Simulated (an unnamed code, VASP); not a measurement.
# Cross-check of AgI (tetragonal AgI monolayer) between VASP and the unnamed code

Aim: how closely do two programs agree when they are given the same cell, functional and k mesh? Of the first pair: The structure shown is the start of the unnamed-code relaxation below; VASP solves that cell, so the two are compared at the walk's first step.

Program: the unnamed code. Level of theory: plane waves, with VASP 6.6.1 beside it; PBE with D3(BJ). Results are calculated unless marked as measured.

## Step 1: Set-up

The cell holds 4 atoms: 2 I and 2 Ag. Its edges and angles: a = 4.600 Å, b = 4.600 Å, c = 37.555 Å, α = 90.0°, β = 90.0°, γ = 90.0°. Vacuum lies along c.

## Step 2: unnamed code: relaxation, PBE with D3(BJ)

The unnamed code runs on its PAW soft_1 files.

The two programs are compared at the cell with which this relaxation starts, whose forces are those of its first step.

input.yaml

```yaml
crystal:
  lattice:
    - [4.6, 0.0, 0.0]
    - [0.0, 4.6, 0.0]
    - [0.0, 0.0, 37.5547234889]
  atoms:
    - { symbol: I, position: [0.5, 0.0, 0.4566669225] }
    - { symbol: Ag, position: [0.0, 0.0, 0.5] }
    - { symbol: Ag, position: [0.5, 0.5, 0.5] }
    - { symbol: I, position: [0.0, 0.5, 0.5433330775] }
  periodic: [true, true, false]
kpoints:
  mp_grid: { grid: [8, 8, 1] }
hamiltonian:
  xc: pbe
  dispersion: d3bj
  pseudopotentials: { kind: paw, paw: { folder: soft_1 } }
scf:
  occupations: { method: fermi_dirac, width: 0.05 }
  convergence: { dr2_threshold: 1.0e-09 }
relax:
  f_tol: 0.004
  max_steps: 90
  cell: {}
output:
  write_potential: true
  write_density: true
  volumetric_format: npy
```

Started as:

```sh
$ dft run input.yaml --threads 2 --pin off --max-ram 3072MiB --backend cpu --events-out ev --progress --plain --runs-dir out
```

Numbers of over 12 decimals in the logs are rounded to 6 here.

The log of the run:

```text
Warning: relax.cell: scf.convergence.dr2_threshold = 1e-9 eV is looser than the 2.27676730947e-10 eV advised for a relaxation that steers and ends on the stress (1e-10 eV for each atom of the cell: 4, times the square of relax.cell.stress_2d_tol = 0.05 N/m over 13.3 Å (the atoms' height at the walk's start and 5 Å past either face), 3.772e-2 GPa, over a crystal's default 0.05). What an SCF threshold leaves in a stress goes as its square root, and in the free energy as the threshold itself, and one threshold admits the most on a small cell: [figures from the program's tests cut] Set scf.convergence.dr2_threshold to 2.27676730947e-10 eV or tighter. [rest of the remark cut]
Engine: dft, aarch64-unknown-linux-gnu
Pseudopotentials: kind: paw
Pseudopotential: I, paw, valence charge 17, recommended cutoff 420 eV (normal), soft_1/I.paw
Pseudopotential: Ag, paw, valence charge 19, recommended cutoff 420 eV (normal), soft_1/Ag.paw
Functional definition: PBE
  parameter kappa = 0.804
  parameter beta = 0.066725
  exchange = pbe_x(kappa = kappa, mu = beta*pi^2/3)
  correlation = pbe_c(beta = beta)
Crystal: 4 atoms, lattice volume = 794.658 Å³
Basis set: ecut = 420 eV, 15541 PW (Γ), exchange–correlation on 64×64×512 points (8 copies of the dense FFT grid, shifted against one another)
Bands: 44, of which v1, the nominal top of the filled ones, is band 36 counted from 1 (35 counted from 0)
Symmetry: 16 space group operations
Space group: P4/nmm (ITA 129), of the structure as read, at distance tolerance 9.3e-5 Å
k-points: 15 of 64
Non-local potential: I, projectors of the file, l = 0: 2, l = 1: 2, l = 2: 2, l = 3: 1
Non-local potential: Ag, projectors of the file, l = 0: 3, l = 1: 2, l = 2: 2, l = 3: 1
PAW form: soft (Blöchl's): semilocal exchange-correlation on the pseudo side does not see the compensation charge
PAW one-centre angular grid: I, 590 points (default); XC on 64 Gauss nodes
PAW one-centre angular grid: Ag, 590 points (default); XC on 64 Gauss nodes
Initial density: superposition of atomic densities (neutral atoms: chi_scale 0, normalization atom)
Initial wavefunctions: pseudopotential atomic-orbital guess
Functional: x = pbe(κ = 0.804, μ = 0.219515), c = pbe(β = 0.066725)
iter 1 solved again at ethr=1.26e-3 eV; its pass at ethr=3.10e-3 eV (dr2=9.04e-1 eV) is discarded
SCF iter   1: F=—  HF=-30209.295355 eV  |F-HF|=—  |Δ(HF+E_count)|=         —  Δρ=8.81e-3  dr2=9.11e-1  ethr=1.26e-3  ⟨swp⟩=1.9  Hψ=5446  notcnv=0
preconditioner: auto → Resta (q_TF=auto, 1.828 Å⁻¹)  ε∞=1.8  [insulator: Δε(μ)=2.154 eV  Ē_g=9.083 eV  σ=0.050 eV  W_gap=1.00  n_scr=80 (ndim 8)  ℏωp=7.9 eV  f_vac=0.821  D(μ)=0.00/eV (n_scr^D=0)  ε∞_Penn≈1.8  vacuum switching on, ρ_ref=6.0e-3 e/Å³]
SCF iter   2: F=—  HF=-30209.105923 eV  |F-HF|=—  |Δ(HF+E_count)|=   1.89e-1  Δρ=4.40e-3  dr2=1.32e-1  ethr=1.26e-3  ⟨swp⟩=4.1  Hψ=1328  notcnv=0  defer=1
SCF iter   3: F=—  HF=-30209.075223 eV  |F-HF|=—  |Δ(HF+E_count)|=   3.07e-2  Δρ=1.62e-3  dr2=1.60e-2  ethr=1.84e-4  ⟨swp⟩=3.5  Hψ=1320  notcnv=0  defer=48
SCF iter   4: F=—  HF=-30209.074793 eV  |F-HF|=—  |Δ(HF+E_count)|=   4.30e-4  Δρ=3.99e-4  dr2=1.11e-3  ethr=2.22e-5  ⟨swp⟩=2.9  Hψ=1314  notcnv=0  defer=48
SCF iter   5: F=—  HF=-30209.074845 eV  |F-HF|=—  |Δ(HF+E_count)|=   5.16e-5  Δρ=9.18e-5  dr2=4.63e-5  ethr=1.54e-6  ⟨swp⟩=3.1  Hψ=1027  notcnv=0  defer=48
SCF iter   6: F=—  HF=-30209.074911 eV  |F-HF|=—  |Δ(HF+E_count)|=   6.59e-5  Δρ=2.36e-5  dr2=1.10e-5  ethr=6.43e-8  ⟨swp⟩=2.9  Hψ=1276  notcnv=0  defer=48
SCF iter   7: F=—  HF=-30209.074902 eV  |F-HF|=—  |Δ(HF+E_count)|=   8.63e-6  Δρ=6.58e-6  dr2=4.54e-7  ethr=1.53e-8  ⟨swp⟩=3.9  Hψ=1290  notcnv=0  defer=48
SCF iter   8: F=—  HF=-30209.074905 eV  |F-HF|=—  |Δ(HF+E_count)|=   3.07e-6  Δρ=2.91e-6  dr2=1.05e-7  ethr=6.30e-10  ⟨swp⟩=3.0  Hψ=1300  notcnv=0  defer=50
SCF iter   9: F=-30209.074905 eV  HF=-30209.074905 eV  |F-HF|=7.17e-10  |Δ(HF+E_count)|=   5.62e-9  Δρ=3.10e-7  dr2=8.03e-10  ethr=1.39e-12  ⟨swp⟩=10.9  Hψ=5743  notcnv=0
SCF 1 converged in 9 iterations: F = -30209.074905 eV  dr2 = 8.03e-10
  greatest PAW one-centre occupation: 1.001 electrons in one spin orbital (limit 2), on the Ag atom at site 2 (counted from 0), in its partial waves of l = 0
[...]
Basis set: ecut = 420 eV, 13749 PW (Γ), exchange–correlation on 60×60×512 points (8 copies of the dense FFT grid, shifted against one another)
Initial wavefunctions: pseudopotential atomic-orbital guess (no wavefunctions were taken with the density)
iter 1 solved again at ethr=1.55e-6 eV; its pass at ethr=3.10e-3 eV (dr2=1.12e-3 eV) is discarded
SCF iter   1: F=—  HF=-30209.270164 eV  |F-HF|=—  |Δ(HF+E_count)|=         —  Δρ=9.53e-5  dr2=1.04e-5  ethr=1.55e-6  ⟨swp⟩=5.1  Hψ=6944  notcnv=0
preconditioner: auto → Resta (q_TF=auto, 1.866 Å⁻¹)  ε∞=1.8  [insulator: Δε(μ)=2.066 eV  Ē_g=9.274 eV  σ=0.050 eV  W_gap=1.00  n_scr=82 (ndim 8)  ℏωp=8.4 eV  f_vac=0.807  D(μ)=0.00/eV (n_scr^D=0)  ε∞_Penn≈1.8  vacuum switching on, ρ_ref=6.2e-3 e/Å³]
SCF iter   2: F=—  HF=-30209.270202 eV  |F-HF|=—  |Δ(HF+E_count)|=   3.74e-5  Δρ=4.56e-5  dr2=3.72e-6  ethr=1.44e-8  ⟨swp⟩=3.6  Hψ=1515  notcnv=0
SCF iter   3: F=—  HF=-30209.270070 eV  |F-HF|=—  |Δ(HF+E_count)|=   1.32e-4  Δρ=1.89e-5  dr2=5.80e-7  ethr=5.17e-9  ⟨swp⟩=3.0  Hψ=1124  notcnv=0
SCF iter   4: F=—  HF=-30209.270071 eV  |F-HF|=—  |Δ(HF+E_count)|=   7.70e-7  Δρ=3.57e-6  dr2=1.50e-7  ethr=8.05e-10  ⟨swp⟩=3.3  Hψ=1435  notcnv=0
SCF iter   5: F=—  HF=-30209.270071 eV  |F-HF|=—  |Δ(HF+E_count)|=   1.04e-9  Δρ=1.09e-6  dr2=1.63e-9  ethr=2.08e-10  ⟨swp⟩=3.1  Hψ=1210  notcnv=0
SCF iter   6: F=-30209.270071 eV  HF=-30209.270071 eV  |F-HF|=4.58e-10  |Δ(HF+E_count)|=   5.08e-9  Δρ=1.22e-7  dr2=8.09e-11  ethr=1.39e-12  ⟨swp⟩=32.0  Hψ=5970  notcnv=0
the search or the solves at the SCF's close seem to have found levels that the self-consistency loop had missed (the run counts 1). By its estimate they hold under 1e-12 electrons; where the run keeps them, the occupations were computed again with them
SCF 8 converged in 6 iterations: F = -30209.270071 eV  dr2 = 8.09e-11
relax step   8: F+E_penalty+E_count = -30209.27007063 eV  Δ(F+E_penalty+E_count) = +3.310e-3 eV  max|allowed force component| = 1.499e-3 eV/Å  Δτ_max = 0.0000 Å  P = -0.007 N/m  Ω = 702.894 Å³  fix = [c, alpha, beta]  reactions: c +0.000 N/m  stress off target by 7.01e-3 N/m on what of the cell is left free  SCF on the basis re-selected at this cell (its energy is not comparable with the rows above)  (6 SCF iters)
basis re-selected at this cell: Δ(F+E_penalty+E_count) = +3.310e-3 eV, ΔP = -0.011 N/m vs the last step (what re-selecting the basis moved, of the pressure what is left beyond the Pulay correction that the steps carried, after the strain that the cell walked since its last selection, with what the two solves' SCF thresholds leave and, on support functions, any second-order correction that the steps lacked; it is no measure of the basis error at this ecutwfc). The dense FFT grid was sized anew with the basis: this SCF ran on 30×30×256 points, the steps before it on 32×32×256, so part of this shift can come from that change (see relax.cell in the input reference). [rest of the remark cut]
WARN: The output density's exchange-correlation potential varies sharply where the density is thin. Do not read a vacuum level from v_tot or v_xc, or from such a field of the output density. On a cell that repeats whose density bears no net charge and no dipole along the vacuum's axis use v_es (v_loc + v_h of the components); under efield.dipole_correction with no amplitude use v_es + v_field, which holds any externa [...]
SCF converged after 6 iterations
Free energy (F): -30209.270071 eV
Harris-Foulkes:  -30209.270071 eV  (|F-HF|=4.58e-10)
Internal energy: -30209.270071 eV  (E = F + TS)
E sigma→0 (E₀):  -30209.270071 eV
Fermi energy:    -4.541310 eV
--- Per-component energies (eV) ---
  E_band       = -2439.568171
  E_kinetic    = 1254.605194
  E_local      = -204969.987336  (includes V_loc(G=0)·N_el)
  E_nonlocal   = 295.421598
  E_hartree    = 101630.722460
  E_xc         = -531.960633
  E_vxc        = -621.932979  (∫ρ·V_xc dr)
  E_paw        = -17479.932729  (= ΣΔE_a)
  E_vpaw       = -1659.114103  (= ΣTr[D̂ρ^β])
  E_aug_tail   = -0.004221  (compensation charges beyond the density's cutoff)
  E_ewald      = 89592.928586
  E_disp       = -1.062989  (pairwise vdW)
  E_smearing   = -0.000000  (= −TS)
  E_closure    = -0.000000  (closes the sum)
  Σ components = -30209.270071   (vs F -30209.270071, Δ=0.00e0)
--- Forces (eV/Å), atoms counted from 1 ---
  atom   1  I      0.00000000     0.00000000    -0.00149905
  atom   2  Ag     0.00000000     0.00000000     0.00000000
  atom   3  Ag     0.00000000     0.00000000     0.00000000
  atom   4  I      0.00000000     0.00000000     0.00149905
  max |Σ_I F_I| component: 0.00e0 eV/Å
--- 2D stress c σ (N/m, compression-positive) ---
       -0.007006       0.000000       0.000000
        0.000000      -0.007006       0.000000
        0.000000       0.000000       0.000000
  P = ½ c Tr σ = -0.0070 N/m
--- Band table (eV; the first three rows and the last of 15) ---
  k-point 0: bands = [... 32 lower, -6.7984, -6.6982, -5.6240, -5.6240, -3.5587, -1.4274 (-1.4274°), -0.8414 (-0.8414°), -0.2479 (-0.2502°), ... 4 higher]
  k-point 1: bands = [... 32 lower, -6.6418, -6.6181, -5.8931, -5.6322, -3.3143, -1.3209 (-1.3209°), -0.9032 (-0.9032°), -0.2468 (-0.2475°), ... 4 higher]
  k-point 2: bands = [... 32 lower, -6.5253, -6.3662, -6.3144, -5.6651, -2.9048, -1.9578, -0.4759 (-0.4759°), 0.0761 (0.0756°), ... 4 higher]
  k-point 14: bands = [... 32 lower, -7.3429, -7.3429, -6.9647, -6.9647, -1.6668, -1.6668, -1.5831, -1.5831, ... 4 higher]
  ° read free of the cell's end (the report's vacuum.weakly_bound_levels)
--- Relaxed structure (7 steps of the walk, 7 accepted, 1 SCFs on fresh bases) ---
  F+E_penalty+E_count = -30209.27007063 eV   max|allowed force component| = 1.499e-3 eV/Å   (the final SCF, on the basis selected at the relaxed cell)
  cell:  # Å, volume = 702.8941 Å³
    - [4.326261, 0, 0.0]
    - [0, 4.326261, 0.0]
    - [0.0, 0.0, 37.5547234889]
  atoms:
    - { symbol: I, position: [0.5, 0, 0.448586] }
    - { symbol: Ag, position: [0, 0, 0.500000] }
    - { symbol: Ag, position: [0.5, 0.5, 0.500000] }
    - { symbol: I, position: [0, 0.5, 0.551414] }
```

The job ended after 1.9 min (2 threads of Arm Neoverse V2, shared host; peak memory 1.1 GiB).

The column dr2 measures how far the density is from self-consistency, as an energy; F and HF (Harris–Foulkes) agree once it is small.

## Step 3: VASP: single point, PBE with D3(BJ), start cell, pair 1

The same cell, functional, mesh and smearing now go to VASP, with its own data sets.

Lines of VASP's logs that name or quote its potential files are left out.

INCAR

```
SYSTEM = AgI
PREC = Accurate
ENCUT = 400
EDIFF = 1E-06
NELM = 120
ISMEAR = -1
SIGMA = 0.05
LREAL = .FALSE.
ALGO = Normal
GGA = PE
IVDW = 12
NBANDS = 24
LASPH = .TRUE.
LORBIT = 11
LWAVE = .FALSE.
LCHARG = .FALSE.
ISIF = 2
LDIPOL = .TRUE.
IDIPOL = 3
DIPOL = 0.5 0.5 0.5
LVHAR = .TRUE.
GGA_COMPAT = .FALSE.
EFERMI = MIDGAP
NELMDL = -8
KPAR = 2
```

POSCAR

```
AgI
1.0
    4.6000000000      0.0000000000      0.0000000000
    0.0000000000      4.6000000000      0.0000000000
    0.0000000000      0.0000000000     37.5547230000
I Ag
2 2
Direct
    0.5000000000      0.0000000000      0.4566669284
    0.0000000000      0.5000000000      0.5433330716
    0.0000000000      0.0000000000      0.5000000000
    0.5000000000      0.5000000000      0.5000000000
```

KPOINTS

```
Automatic mesh
0
Gamma
8 8 1
0 0 0
```

The projector-augmented-wave data sets are I and Ag (PBE family, release 64).

Started as:

```sh
$ mpirun -np 2 vasp_std
```

The log of the run:

```text
[banner, memory and clock lines left out]
running    2 mpi-ranks, on    1 nodes
 distrk:  each k-point on    1 cores,    2 groups
 distr:  one band on    1 cores,    1 groups

 POSCAR found type information on POSCAR I Ag
 POSCAR found :  2 types and       4 ions
 LDA part: xc-table for (Slater+PW92), standard interpolation
 POSCAR, INCAR and KPOINTS ok, starting setup
 FFT: planning ... GRIDC
 FFT: planning ... GRID_SOFT
 FFT: planning ... GRID
 WAVECAR not read
 entering main loop
       N       E                     dE             d eps       ncg     rms          rms(c)
DAV:   1     0.276076817151E+03    0.27608E+03   -0.87780E+03   728   0.816E+02
DAV:   2     0.288746333388E+02   -0.24720E+03   -0.23306E+03  1128   0.165E+02
DAV:   3    -0.843623455739E+01   -0.37311E+02   -0.37062E+02   792   0.749E+01
DAV:   4    -0.955499211038E+01   -0.11188E+01   -0.11159E+01   992   0.154E+01
DAV:   5    -0.956868277294E+01   -0.13691E-01   -0.13688E-01   976   0.187E+00
DAV:   6    -0.956904578898E+01   -0.36302E-03   -0.36298E-03  1040   0.259E-01
DAV:   7    -0.956905993629E+01   -0.14147E-04   -0.14147E-04   992   0.477E-02
DAV:   8    -0.956906046952E+01   -0.53323E-06   -0.53280E-06   792   0.838E-03    0.887E+00
DAV:   9    -0.933354940937E+01    0.23551E+00   -0.89036E-01   824   0.108E+01    0.652E+00
DAV:  10    -0.933955858419E+01   -0.60092E-02   -0.29652E-01   776   0.250E+00    0.162E+00
DAV:  11    -0.933586579398E+01    0.36928E-02   -0.17027E-02   912   0.137E+00    0.773E-01
DAV:  12    -0.933549296164E+01    0.37283E-03   -0.83286E-03   816   0.537E-01    0.800E-02
DAV:  13    -0.933544196057E+01    0.51001E-04   -0.50957E-04   920   0.258E-01    0.353E-02
DAV:  14    -0.933546286322E+01   -0.20903E-04   -0.74661E-05   800   0.470E-02    0.374E-02
[...]
DAV:  18    -0.933554974098E+01   -0.36669E-04   -0.39690E-06   720   0.845E-03    0.100E-02
DAV:  19    -0.933556205572E+01   -0.12315E-04   -0.96486E-07   688   0.316E-03    0.462E-03
DAV:  20    -0.933557292188E+01   -0.10866E-04   -0.53780E-07   584   0.249E-03    0.347E-03
DAV:  21    -0.933557811344E+01   -0.51916E-05   -0.21777E-07   624   0.213E-03    0.286E-03
DAV:  22    -0.933558039903E+01   -0.22856E-05   -0.54658E-08   640   0.916E-04    0.604E-04
DAV:  23    -0.933558141730E+01   -0.10183E-05   -0.12703E-08   608   0.494E-04    0.771E-04
DAV:  24    -0.933558269283E+01   -0.12755E-05   -0.18927E-08   584   0.624E-04    0.232E-04
DAV:  25    -0.933558310895E+01   -0.41612E-06   -0.42777E-09   624   0.366E-04
   1 F= -.10314923E+02 E0= -.10314923E+02  d E =-.167193E-10
```

[end of part 1 of 2]

[Lines on the potential files, build, host, timing and source positions are cut from VASP's logs without a mark.]

[Logs are printed without paths, hosts, clocks, repeated set-up lines and the standing remarks that a program may print on its own settings, such as how far it seeks lower states.]

[Hosts, paths, dates, database ids (printed as entryN), source tags and the programs' standing remarks are cut or masked in the printed files.]

[VASP runs that did not converge can be left out without a line of their own.]
